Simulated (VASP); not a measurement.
A cell of SnP (space group Fm-3m) near equilibrium:

```yaml
crystal:
  lattice:
    - [0.00000, 2.75934, 2.75934]
    - [2.75934, 0.00000, 2.75934]
    - [2.75934, 2.75934, 0.00000]
  atoms:
    - { symbol: Sn, position: [0.50000, 0.50000, 0.50000] }
    - { symbol: P, position: [0.00000, 0.00000, 0.00000] }
```

The numbers are results of PBEsol GGA, VASP's PBE PAW potentials (set 64) (plane waves; VASP 6.6.1), not measurements.

```json
[
 {"run": "as it is", "ΔE (meV/atom)": "0.0", "σxx": "-0.03", "σyy": "-0.03", "σzz": "-0.03", "largest shear component, with its sign (GPa)": "0.00"},
 {"run": "after one change", "ΔE (meV/atom)": "3.1", "σxx": "0.48", "σyy": "3.11", "σzz": "0.48", "largest shear component, with its sign (GPa)": "0.00"}
]
```
Stress is in GPa, positive when the cell is compressed.

**Question.** Name the change that produced these shifts.
A) uniaxial strain of -1.5 % along y
B) uniaxial strain of +4.0 % along x
C) biaxial strain of -4.0 % in the xy plane

**Answer.** A, uniaxial strain of -1.5 % along y

The structure comes from a computed database's SnP entry (Fm-3m); how it stands against other phases isn't given here. The electron count is odd and the run is not spin-polarised, which forces a metal.
